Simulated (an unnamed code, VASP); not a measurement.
# Cross-check of GeSe2 between VASP and the unnamed code

One calculation is typed for both programs; each brings its own data sets. How far apart do they land? Of the first pair: The structure shown is the start of the unnamed-code relaxation below; VASP solves that cell, so the two are compared at the walk's first step.

Method: plane waves, with VASP 6.6.1 beside it; PBEsol with D3(BJ), in the unnamed code.

### 1. The structure

The cell holds 3 atoms: 1 Ge and 2 Se. Its edges and angles: a = 3.640 Å, b = 3.640 Å, c = 33.500 Å, α = 90.0°, β = 90.0°, γ = 120.0°. Vacuum lies along c.

### 2. The unnamed code: relaxation, PBEsol with D3(BJ)

The unnamed code runs on its PAW soft_1 files.

The two programs are compared at the cell with which this relaxation starts, whose forces are those of its first step.

Input file input.yaml:

```yaml
crystal:
  lattice:
    - [3.64, 0.0, 0.0]
    - [-1.82, 3.1523324698, 0.0]
    - [0.0, 0.0, 33.5]
  atoms:
    - { symbol: Ge, position: [0.0, 0.0, 0.5] }
    - { symbol: Se, position: [0.3333333333, 0.6666666667, 0.5471641791] }
    - { symbol: Se, position: [0.6666666667, 0.3333333333, 0.4528358209] }
  periodic: [true, true, false]
kpoints:
  mp_grid: { grid: [6, 6, 1] }
hamiltonian:
  xc: pbesol
  dispersion: d3bj
  pseudopotentials: { kind: paw, paw: { folder: soft_1 }, xc_functional: pbe }
scf:
  occupations: { method: fermi_dirac, width: 0.02 }
relax:
  f_tol: 0.01
  max_steps: 100
  cell: {}
```

Run with:

```console
> dft run input.yaml --threads 4 --pin off --max-ram 17510MiB --backend cpu --events-out ev --progress --plain --runs-dir out
```

Numbers of over 12 decimals in the logs are rounded to 6 here.

The program printed:

```text
Engine: dft, x86_64-unknown-linux-gnu
Pseudopotentials: kind: paw
Pseudopotential: Ge, paw, valence charge 14, recommended cutoff 420 eV (normal), soft_1/Ge.paw
Pseudopotential: Se, paw, valence charge 16, recommended cutoff 420 eV (normal), soft_1/Se.paw
Functional definition: PBEsol
  exchange = pbesol_x
  correlation = pbesol_c
Crystal: 3 atoms, lattice volume = 384.395 Å³
Basis set: ecut = 420 eV, 7395 PW (Γ), exchange–correlation on 50×50×450 points (8 copies of the dense FFT grid, shifted against one another)
Bands: 28, of which v1, the nominal top of the filled ones, is band 23 counted from 1 (22 counted from 0)
Symmetry: 12 space group operations
Space group: P-3m1 (ITA 164), of the structure as read, at distance tolerance 7.3e-5 Å
k-points: 7 of 36
Non-local potential: Ge, projectors of the file, l = 0: 2, l = 1: 2, l = 2: 3, l = 3: 1
Non-local potential: Se, projectors of the file, l = 0: 2, l = 1: 2, l = 2: 3, l = 3: 1
PAW form: soft (Blöchl's): semilocal exchange-correlation on the pseudo side does not see the compensation charge
PAW frozen core: Ge, regenerated for the run's functional, and the local potential with it (the file was generated under x = pbe(κ = 0.804, μ = 0.219515), c = pbe(β = 0.066725))
PAW frozen core: Se, regenerated for the run's functional, and the local potential with it (the file was generated under x = pbe(κ = 0.804, μ = 0.219515), c = pbe(β = 0.066725))
PAW one-centre angular grid: Ge, 590 points (default); XC on 64 Gauss nodes
PAW one-centre angular grid: Se, 590 points (default); XC on 64 Gauss nodes
Initial density: superposition of atomic densities (neutral atoms: chi_scale 0, normalization atom)
Initial wavefunctions: pseudopotential atomic-orbital guess
Functional: x = pbesol(κ = 0.804, μ = 0.123457), c = pbesol(β = 0.046)
iter 1 solved again at ethr=1.02e-3 eV; its pass at ethr=3.10e-3 eV (dr2=4.71e-1 eV) is discarded
SCF iter   1: F=—  HF=-15102.901633 eV  |F-HF|=—  |Δ(HF+E_count)|=         —  Δρ=1.20e-2  dr2=4.71e-1  ethr=1.02e-3  ⟨swp⟩=1.9  Hψ=1480  notcnv=0
preconditioner: auto → LDOS  [insulator: Δε(μ)=0.565 eV  Ē_g=9.851 eV  σ=0.020 eV  W_gap=0.61  n_scr=20 (ndim 8)  ℏωp=7.6 eV  f_vac=0.789  D(μ)=5.46/eV (n_scr^D=16)  ε∞_Penn≈1.6  β→1.0]
SCF iter   2: F=—  HF=-15102.791740 eV  |F-HF|=—  |Δ(HF+E_count)|=   1.10e-1  Δρ=3.43e-3  dr2=5.10e-2  ethr=1.02e-3  ⟨swp⟩=3.9  Hψ=376  notcnv=0
SCF iter   3: F=—  HF=-15102.788637 eV  |F-HF|=—  |Δ(HF+E_count)|=   3.10e-3  Δρ=1.74e-3  dr2=1.32e-2  ethr=1.11e-4  ⟨swp⟩=3.6  Hψ=404  notcnv=0  defer=2
SCF iter   4: F=—  HF=-15102.784040 eV  |F-HF|=—  |Δ(HF+E_count)|=   4.60e-3  Δρ=5.80e-4  dr2=1.27e-3  ethr=2.87e-5  ⟨swp⟩=3.0  Hψ=390  notcnv=0  defer=5
SCF iter   5: F=—  HF=-15102.784365 eV  |F-HF|=—  |Δ(HF+E_count)|=   3.25e-4  Δρ=2.16e-4  dr2=2.75e-4  ethr=2.77e-6  ⟨swp⟩=2.4  Hψ=342  notcnv=0  defer=5
SCF iter   6: F=—  HF=-15102.784370 eV  |F-HF|=—  |Δ(HF+E_count)|=   5.02e-6  Δρ=4.76e-5  dr2=5.35e-6  ethr=5.97e-7  ⟨swp⟩=2.6  Hψ=302  notcnv=0  defer=5
SCF iter   7: F=—  HF=-15102.784369 eV  |F-HF|=—  |Δ(HF+E_count)|=   1.47e-6  Δρ=7.84e-6  dr2=1.77e-7  ethr=1.16e-8  ⟨swp⟩=3.0  Hψ=327  notcnv=0  defer=5
SCF iter   8: F=-15102.784370 eV  HF=-15102.784370 eV  |F-HF|=1.01e-7  |Δ(HF+E_count)|=   1.43e-6  Δρ=1.55e-6  dr2=6.26e-9  ethr=2.17e-10  ⟨swp⟩=6.1  Hψ=807  notcnv=0
SCF 1 converged in 8 iterations: F = -15102.784370 eV  dr2 = 6.26e-9
  greatest PAW one-centre occupation: 1.000 electrons in one spin orbital (limit 2), on the Se atom at site 2 (counted from 0), in its partial waves of l = 2
relax step   1: F+E_penalty+E_count = -15102.78437047 eV  Δ(F+E_penalty+E_count) = +0.000e0 eV  max|allowed force component| = 8.735e-1 eV/Å  Δτ_max = 0.0000 Å  P = -3.714 N/m  Ω = 384.395 Å³  fix = [c, alpha, beta]  reactions: c -0.000 N/m  (8 SCF iters, dr2 threshold 1.00e-7 eV, accepted)
[...]
relax step   3: F+E_penalty+E_count = -15102.92032403 eV  Δ(F+E_penalty+E_count) = -1.354e-1 eV  max|allowed force component| = 5.728e-2 eV/Å  Δτ_max = 0.1192 Å  P = -1.071 N/m  Ω = 368.863 Å³  energy of the carried Pulay correction = +4.247e-4 eV  fix = [c, alpha, beta]  reactions: c -0.000 N/m  (6 SCF iters, dr2 threshold 3.00e-7 eV, accepted)
[...]
relax step   4: F+E_penalty+E_count = -15102.92713606 eV  Δ(F+E_penalty+E_count) = -6.812e-3 eV  max|allowed force component| = 5.472e-2 eV/Å  Δτ_max = 0.0067 Å  P = -0.200 N/m  Ω = 362.701 Å³  energy of the carried Pulay correction = +5.980e-4 eV  fix = [c, alpha, beta]  reactions: c -0.000 N/m  (5 SCF iters, dr2 threshold 3.00e-7 eV, accepted)
[...]
relax step   5: F+E_penalty+E_count = -15102.92752618 eV  Δ(F+E_penalty+E_count) = -3.901e-4 eV  max|allowed force component| = 5.691e-3 eV/Å  Δτ_max = 0.0041 Å  P = +0.013 N/m  Ω = 361.763 Å³  energy of the carried Pulay correction = +6.247e-4 eV  fix = [c, alpha, beta]  reactions: c +0.000 N/m  (4 SCF iters, dr2 threshold 1.87e-7 eV, accepted)
[...]
relax step   6: F+E_penalty+E_count = -15102.92685432 eV  Δ(F+E_penalty+E_count) = +6.719e-4 eV  max|allowed force component| = 6.284e-3 eV/Å  Δτ_max = 0.0000 Å  P = +0.014 N/m  Ω = 361.763 Å³  fix = [c, alpha, beta]  reactions: c +0.000 N/m  stress off target by 1.39e-2 N/m on what of the cell is left free  SCF on the basis re-selected at this cell (its energy is not comparable with the rows above)  (6 SCF iters)
basis re-selected at this cell: Δ(F+E_penalty+E_count) = +6.719e-4 eV, ΔP = +0.001 N/m vs the last step (what re-selecting the basis moved, of the pressure what is left beyond the Pulay correction that the steps carried, after the strain that the cell walked since its last selection, with what the two solves' SCF thresholds leave and, on support functions, any second-order correction that the steps lacked; it is no measure of the basis error at this ecutwfc). The dense FFT grid was sized anew with the basis: this SCF ran on 24×24×225 points, the steps before it on 25×25×225, so part of this shift can come from that change (see relax.cell in the input reference). [rest of the remark cut]
SCF converged after 6 iterations
Free energy (F): -15102.926854 eV
Harris-Foulkes:  -15102.926854 eV  (|F-HF|=5.71e-10)
Internal energy: -15102.922081 eV  (E = F + TS)
E sigma→0 (E₀):  -15102.924468 eV
Entropy (-TS):   -0.004774 eV (-1.591 meV/atom)
Fermi energy:    -5.493334 eV
--- Per-component energies (eV) ---
  E_band       = -1540.197573
  E_kinetic    = 314.886035
  E_local      = -128101.019577  (includes V_loc(G=0)·N_el)
  E_nonlocal   = -484.019726
  E_hartree    = 63824.775072
  E_xc         = -239.722318
  E_vxc        = -245.194010  (∫ρ·V_xc dr)
  E_paw        = -6147.428658  (= ΣΔE_a)
  E_vpaw       = -674.399618  (= ΣTr[D̂ρ^β])
  E_aug_tail   = -0.000749  (compensation charges beyond the density's cutoff)
  E_ewald      = 55727.282689
  E_disp       = -0.609690  (pairwise vdW)
  E_core_change = 2.934841  (= ΣΔE_core)
  E_smearing   = -0.004774  (= −TS)
  E_closure    = 0.000000  (closes the sum)
  Σ components = -15102.926854   (vs F -15102.926854, Δ=0.00e0)
--- Forces (eV/Å), atoms counted from 1 ---
  atom   1  Ge    -0.00000000     0.00000000     0.00000000
  atom   2  Se     0.00000000    -0.00000000     0.00628400
  atom   3  Se    -0.00000000     0.00000000    -0.00628400
  max |Σ_I F_I| component: 5.78e-19 eV/Å
--- 2D stress c σ (N/m, compression-positive) ---
        0.013874      -0.000000      -0.000000
       -0.000000       0.013874       0.000000
       -0.000000       0.000000       0.000000
  P = ½ c Tr σ = 0.0139 N/m
--- Relaxed structure (5 steps of the walk, 5 accepted, 1 SCFs on fresh bases) ---
  F+E_penalty+E_count = -15102.92685432 eV   max|allowed force component| = 6.284e-3 eV/Å   (the final SCF, on the basis selected at the relaxed cell)
  cell:  # Å, volume = 361.7627 Å³
    - [3.531215, 0, 0]
    - [-1.765607, 3.058122, 0]
    - [0, 0, 33.5]
  atoms:
    - { symbol: Ge, position: [0, 0, 0.500000] }
    - { symbol: Se, position: [0.333333, 0.666667, 0.545284] }
    - { symbol: Se, position: [0.666667, 0.333333, 0.454716] }
```

Run time: 7.1 s. Hardware: 4 threads of AMD EPYC 7R43 (Zen 3), shared host; peak memory 0.77 GiB.

### 3. VASP: single point, PBEsol with D3(BJ), start cell, pair 1

The same cell, functional, mesh and smearing now go to VASP, with its own data sets.

Lines of VASP's logs that name or quote its potential files are left out.

Input file INCAR:

```
SYSTEM = GeSe2
PREC = Accurate
ENCUT = 410
EDIFF = 1E-06
NELM = 120
ISMEAR = -1
SIGMA = 0.02
LREAL = .FALSE.
ALGO = Normal
GGA = PS
IVDW = 12
NBANDS = 19
LORBIT = 11
LWAVE = .FALSE.
LCHARG = .FALSE.
ISIF = 2
LDIPOL = .TRUE.
IDIPOL = 3
DIPOL = 0.5 0.5 0.5
LVHAR = .TRUE.
LASPH = .TRUE.
GGA_COMPAT = .FALSE.
NELMDL = -8
KPAR = 2
```

Input file POSCAR:

```
GeSe2
1.0
    3.6400000000      0.0000000000      0.0000000000
   -1.8200000000      3.1523320000      0.0000000000
    0.0000000000      0.0000000000     33.5000000000
Ge Se
1 2
Direct
    0.0000000000      0.0000000000      0.5000000000
    0.3333333333      0.6666666667      0.5471641791
    0.6666666667      0.3333333333      0.4528358209
```

Input file KPOINTS:

```
Automatic mesh
0
Gamma
6 6 1
0 0 0
```

Potentials, in the order of the species: Ge_d and Se (PBE family, release 64).

Run with:

```console
> mpirun -np 2 vasp_std
```

The program printed:

```text
[banner, memory and clock lines left out]
running    2 mpi-ranks, on    1 nodes
 distrk:  each k-point on    1 cores,    2 groups
 distr:  one band on    1 cores,    1 groups

 POSCAR found type information on POSCAR GeSe
 POSCAR found :  2 types and       3 ions
|                                                                             |
|               ----> ADVICE to this user running VASP <----                  |
|                                                                             |
|     You enforced a specific xc type in the INCAR file but a different       |
|     [... a line on the potential file left out ...]
|     I HOPE YOU KNOW WHAT YOU ARE DOING!                                     |
|                                                                             |

 LDA part: xc-table for (Slater+PW92), standard interpolation
 POSCAR, INCAR and KPOINTS ok, starting setup
 FFT: planning ... GRIDC
 FFT: planning ... GRID_SOFT
 FFT: planning ... GRID
 WAVECAR not read
 entering main loop
       N       E                     dE             d eps       ncg     rms          rms(c)
DAV:   1     0.168905508224E+03    0.16891E+03   -0.98700E+03   322   0.990E+02
DAV:   2     0.949962055218E+01   -0.15941E+03   -0.15349E+03   366   0.212E+02
DAV:   3    -0.122656873723E+02   -0.21765E+02   -0.21711E+02   329   0.953E+01
DAV:   4    -0.130283570872E+02   -0.76267E+00   -0.76084E+00   379   0.239E+01
DAV:   5    -0.130612707708E+02   -0.32914E-01   -0.32913E-01   403   0.445E+00
DAV:   6    -0.130615433058E+02   -0.27254E-03   -0.27253E-03   366   0.365E-01
DAV:   7    -0.130615652392E+02   -0.21933E-04   -0.21933E-04   411   0.102E-01
DAV:   8    -0.130615655570E+02   -0.31787E-06   -0.31805E-06   366   0.104E-02    0.430E+00
DAV:   9    -0.129473302412E+02    0.11424E+00   -0.22385E-01   384   0.594E+00    0.260E+00
DAV:  10    -0.129205219797E+02    0.26808E-01   -0.10616E-01   331   0.189E+00    0.258E-01
DAV:  11    -0.129202435506E+02    0.27843E-03   -0.71543E-03   320   0.807E-01    0.164E-01
DAV:  12    -0.129199179140E+02    0.32564E-03   -0.60679E-04   363   0.194E-01    0.651E-02
DAV:  13    -0.129198346037E+02    0.83310E-04   -0.18069E-04   344   0.726E-02    0.223E-02
DAV:  14    -0.129197799995E+02    0.54604E-04   -0.81744E-05   355   0.465E-02    0.184E-02
DAV:  15    -0.129198188153E+02   -0.38816E-04   -0.29881E-05   344   0.310E-02    0.829E-03
DAV:  16    -0.129198832899E+02   -0.64475E-04   -0.43549E-05   303   0.217E-02    0.743E-03
DAV:  17    -0.129199504542E+02   -0.67164E-04   -0.49820E-06   273   0.955E-03    0.444E-03
DAV:  18    -0.129200265909E+02   -0.76137E-04   -0.26544E-06   273   0.668E-03    0.214E-03
DAV:  19    -0.129200587494E+02   -0.32159E-04   -0.64188E-07   296   0.432E-03    0.164E-03
DAV:  20    -0.129200700675E+02   -0.11318E-04   -0.14481E-07   282   0.241E-03    0.702E-04
DAV:  21    -0.129200777948E+02   -0.77273E-05   -0.13486E-07   277   0.236E-03    0.552E-04
DAV:  22    -0.129200788112E+02   -0.10164E-05   -0.56702E-09   257   0.526E-04    0.317E-04
DAV:  23    -0.129200806623E+02   -0.18511E-05   -0.43585E-08   228   0.703E-04    0.188E-04
DAV:  24    -0.129200807160E+02   -0.53711E-07   -0.65645E-10   249   0.231E-04
   1 F= -.13487371E+02 E0= -.13484843E+02  d E =-.505553E-02
```

[end of part 1 of 2]

[Lines on the potential files, build, host, timing and source positions are cut from VASP's logs without a mark.]

[Logs are printed without paths, hosts, clocks, repeated set-up lines and the standing remarks that a program may print on its own settings, such as how far it seeks lower states.]

[Hosts, paths, dates, database ids (printed as entryN), source tags and the programs' standing remarks are cut or masked in the printed files.]

[VASP runs that did not converge can be left out without a line of their own.]
